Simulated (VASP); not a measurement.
Method: PBE GGA, VASP's PBE PAW potentials (set 64) (plane waves; VASP 6.6.1).

The input files of a VASP run:

**POSCAR**
```
Si2Mo
1
   -1.6242390000     1.6242390000     3.9620270000
    1.6242390000    -1.6242390000     3.9620270000
    1.6242390000     1.6242390000    -3.9620270000
Si Mo
2 1
Direct
  0.6645700000   0.6645700000   0.0000000000
  0.3354300000   0.3354300000   0.0000000000
  0.0000000000   0.0000000000   0.0000000000
```

### KPOINTS
```
K-points
0
G
11 11 11
```

**INCAR**
```
ALGO  =  Normal
EDIFF  =  1E-6
ENCUT  =  300
GGA  =  PE
ISIF  =  2
ISMEAR  =  -1
LASPH  =  T
LCHARG  =  F
LMAXMIX  =  4
LREAL  =  F
LWAVE  =  F
NELM  =  100
PREC  =  Accurate
SIGMA  =  0.1
SYSTEM  =  Si2Mo
```

POTCAR, in this order: Si Mo_sv (PBE.64 set). Program: vasp_std.

The run wrote:

File OSZICAR:
```
       N       E                     dE             d eps       ncg     rms          rms(c)
DAV:   1     0.649223429910E+02    0.64922E+02   -0.85937E+03  4172   0.915E+02
DAV:   2    -0.228534010631E+02   -0.87776E+02   -0.86599E+02  4872   0.247E+02
DAV:   3    -0.241712633864E+02   -0.13179E+01   -0.13127E+01  4907   0.281E+01
DAV:   4    -0.241772096145E+02   -0.59462E-02   -0.59450E-02  4529   0.208E+00
DAV:   5    -0.241772568955E+02   -0.47281E-04   -0.47281E-04  4970   0.161E-01    0.193E+01
DAV:   6    -0.234253490973E+02    0.75191E+00   -0.83266E+00  4368   0.190E+01    0.428E+00
DAV:   7    -0.232710274271E+02    0.15432E+00   -0.13387E+00  4245   0.724E+00    0.405E+00
DAV:   8    -0.232351958681E+02    0.35832E-01   -0.12114E-01  4515   0.279E+00    0.455E-01
DAV:   9    -0.232344312818E+02    0.76459E-03   -0.23322E-03  4711   0.395E-01    0.257E-01
DAV:  10    -0.232343823680E+02    0.48914E-04   -0.78147E-04  4536   0.256E-01    0.550E-02
DAV:  11    -0.232343654772E+02    0.16891E-04   -0.29334E-04  4424   0.133E-01    0.415E-02
DAV:  12    -0.232343600451E+02    0.54321E-05   -0.27659E-05  4313   0.378E-02    0.107E-02
DAV:  13    -0.232343596307E+02    0.41439E-06   -0.12437E-06  2661   0.681E-03
   1 F= -.23234360E+02 E0= -.23228724E+02  d E =-.112721E-01
```

### OUTCAR
```
------------------------ aborting loop because EDIFF is reached ----------------------------------------
  FORCE on cell =-STRESS in cart. coord.  units (eV):
  Direction    XX          YY          ZZ          XY          YZ          ZX
  --------------------------------------------------------------------------------------
  Total       -1.3847133     -1.3847133     -1.2171703      0.0000000     -0.0000000      0.0000000
  in kB      -53.0631662    -53.0631662    -46.6428030      0.0000000     -0.0000000      0.0000000
  external PRESSURE =     -50.9230451 kB  Pullay stress =       0.0000000 kB
  volume of cell :       41.81
      direct lattice vectors                 reciprocal lattice vectors
    -1.624239000  1.624239000  3.962027000     0.000000000  0.307836470  0.126198029
     1.624239000 -1.624239000  3.962027000     0.307836470  0.000000000  0.126198029
     1.624239000  1.624239000 -3.962027000     0.307836470  0.307836470  0.000000000
 POSITION                                       TOTAL-FORCE (eV/Angst)
 -----------------------------------------------------------------------------------
      0.00000      0.00000      5.26609        -0.000000     -0.000000     -0.001925
      0.00000      0.00000      2.65797        -0.000000     -0.000000      0.001925
      0.00000      0.00000      0.00000         0.000000      0.000000      0.000000
 -----------------------------------------------------------------------------------
    total drift:                                0.000000     -0.000000      0.000000
  FREE ENERGIE OF THE ION-ELECTRON SYSTEM (eV)
  ---------------------------------------------------
  free  energy   TOTEN  =       -23.2343596307 eV

  energy  without entropy=      -23.2230875384  energy(sigma->0) =      -23.22872358
```
(Selected blocks of OUTCAR.)

### OUTCAR
```
 val. band max:       11.6364393719   @ k =  -0.1818  -0.2727   0.1818

 cond. band min:      11.7399369725   @ k =  -0.3636   0.4545   0.3636


 Fermi energy:        11.6677306110

 k-point     1 :       0.0000    0.0000    0.0000
  band No.  band energies     occupation
      1     -49.0491      2.00000
      2     -23.1908      2.00000
      3     -23.1416      2.00000
      4     -23.1416      2.00000
      5      -1.4266      2.00000
      6       5.5399      2.00000
      7       8.2710      2.00000
      8       8.8183      2.00000
      9       9.1697      2.00000
     10       9.1697      2.00000
     11      12.0184      0.05825
     12      14.6060      0.00000
     13      15.0476      0.00000
     14      15.0511      0.00000
     15      15.0511      0.00000

 k-point     2 :       0.0909    0.0000   -0.0000
  band No.  band energies     occupation
      1     -49.0479      2.00000
      2     -23.1894      2.00000
      3     -23.1590      2.00000
      4     -23.1399      2.00000
      5      -1.2818      2.00000
      6       5.5321      2.00000
      7       7.8441      2.00000
      8       8.8200      2.00000
      9       9.2666      2.00000
     10       9.3955      2.00000
     11      11.6037      1.30953
     12      14.0545      0.00000
     13      14.4133      0.00000
     14      15.3345      0.00000
     15      15.4694      0.00000

 k-point     3 :       0.1818    0.0000   -0.0000
  band No.  band energies     occupation
      1     -49.0448      2.00000
      2     -23.2057      2.00000
      3     -23.1858      2.00000
      4     -23.1355      2.00000
      5      -0.8556      2.00000
      6       5.4186      2.00000
      7       7.1695      2.00000
      8       8.7116      2.00000
      9       9.5329      2.00000
     10       9.6263      2.00000
     11      10.8617      1.99937
     12      13.3286      0.00000
     13      13.7676      0.00000
     14      15.7996      0.00000
     15      15.8224      0.00000
...
```

At this cut-off the stress carries a Pulay error, which pulls relaxed volumes low.

The structure is a computed database's Si2Mo entry with its cell scaled; how it stands against other phases isn't given here. The cell was not relaxed at this level, so the negative pressure also reflects a stretched cell and isn't a measure of the Pulay error.
